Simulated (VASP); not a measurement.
Data:

```
CsPbCl3
1.0
    5.62048     0.00000     0.00000
    0.00000     5.62048     0.00000
    0.00000     0.00000     5.62048
Cs Pb Cl
1 1 3
Direct
  0.00000   0.00000   0.00000
  0.50000   0.50000   0.50000
  0.50000   0.00000   0.50000
  0.00000   0.50000   0.50000
  0.50000   0.50000   0.00000
```

Computed with PBEsol GGA, VASP's PBE PAW potentials (set 64) (plane waves; VASP). Run with 480 eV cut-off, 6×6×6 Γ-centred mesh, Gaussian smearing of 0.050 eV, potentials Cs_sv Pb_d Cl.

Unless said otherwise, spin-orbit coupling is left out, though it shifts the bands of the heavy elements here.

Each row applies one change to this cell, which was relaxed at other settings and keeps the small stress of the first row; at a fixed cut-off the stress holds a Pulay part, so it need not integrate to ΔE exactly. Stress is in GPa, positive when the cell is compressed; gaps are those on the k-mesh, and 0.00 means metallic.

```json
[
 {"change": "none", "ΔE (meV/atom)": "0.0", "σxx": "-0.06", "σyy": "-0.06", "σzz": "-0.06", "largest shear component, with its sign (GPa)": "0.00", "largest force (eV/Å)": "0.000", "gap (eV)": "1.84"},
 {"change": "shear strain γ_xy = +0.5 %", "ΔE (meV/atom)": "0.0", "σxx": "-0.06", "σyy": "-0.06", "σzz": "-0.06", "largest shear component, with its sign (GPa)": "-0.02", "largest force (eV/Å)": "0.000", "gap (eV)": "1.83"},
 {"change": "shear strain γ_xy = -0.5 %", "ΔE (meV/atom)": "0.0", "σxx": "-0.06", "σyy": "-0.06", "σzz": "-0.06", "largest shear component, with its sign (GPa)": "0.02", "largest force (eV/Å)": "0.000", "gap (eV)": "1.83"},
 {"change": "shear strain γ_xy = +1.0 %", "ΔE (meV/atom)": "0.1", "σxx": "-0.06", "σyy": "-0.06", "σzz": "-0.06", "largest shear component, with its sign (GPa)": "-0.05", "largest force (eV/Å)": "0.000", "gap (eV)": "1.82"},
 {"change": "shear strain γ_xy = -1.0 %", "ΔE (meV/atom)": "0.1", "σxx": "-0.06", "σyy": "-0.06", "σzz": "-0.06", "largest shear component, with its sign (GPa)": "0.05", "largest force (eV/Å)": "0.000", "gap (eV)": "1.82"},
 {"change": "shear strain γ_xy = +1.5 %", "ΔE (meV/atom)": "0.1", "σxx": "-0.06", "σyy": "-0.06", "σzz": "-0.06", "largest shear component, with its sign (GPa)": "-0.07", "largest force (eV/Å)": "0.000", "gap (eV)": "1.81"},
 {"change": "shear strain γ_xy = -1.5 %", "ΔE (meV/atom)": "0.1", "σxx": "-0.06", "σyy": "-0.06", "σzz": "-0.06", "largest shear component, with its sign (GPa)": "0.07", "largest force (eV/Å)": "0.000", "gap (eV)": "1.81"},
 {"change": "shear strain γ_xy = +2.0 %", "ΔE (meV/atom)": "0.2", "σxx": "-0.06", "σyy": "-0.06", "σzz": "-0.06", "largest shear component, with its sign (GPa)": "-0.10", "largest force (eV/Å)": "0.000", "gap (eV)": "1.80"},
 {"change": "shear strain γ_xy = -2.0 %", "ΔE (meV/atom)": "0.2", "σxx": "-0.06", "σyy": "-0.06", "σzz": "-0.06", "largest shear component, with its sign (GPa)": "0.10", "largest force (eV/Å)": "0.000", "gap (eV)": "1.80"},
 {"change": "shear strain γ_xy = +2.5 %", "ΔE (meV/atom)": "0.3", "σxx": "-0.06", "σyy": "-0.06", "σzz": "-0.06", "largest shear component, with its sign (GPa)": "-0.12", "largest force (eV/Å)": "0.000", "gap (eV)": "1.79"},
 {"change": "shear strain γ_xy = -2.5 %", "ΔE (meV/atom)": "0.3", "σxx": "-0.06", "σyy": "-0.06", "σzz": "-0.06", "largest shear component, with its sign (GPa)": "0.12", "largest force (eV/Å)": "0.000", "gap (eV)": "1.79"},
 {"change": "shear strain γ_xy = +3.0 %", "ΔE (meV/atom)": "0.5", "σxx": "-0.06", "σyy": "-0.06", "σzz": "-0.06", "largest shear component, with its sign (GPa)": "-0.14", "largest force (eV/Å)": "0.000", "gap (eV)": "1.78"},
 {"change": "shear strain γ_xy = -3.0 %", "ΔE (meV/atom)": "0.5", "σxx": "-0.06", "σyy": "-0.06", "σzz": "-0.06", "largest shear component, with its sign (GPa)": "0.14", "largest force (eV/Å)": "0.000", "gap (eV)": "1.78"}
]
```

Failed runs are left out, and for metals the shear rows, which the mesh's noise covers.

The compound is CsPbCl3 in the cubic perovskite structure, the ideal cubic form; the compound distorts at low or room temperature.
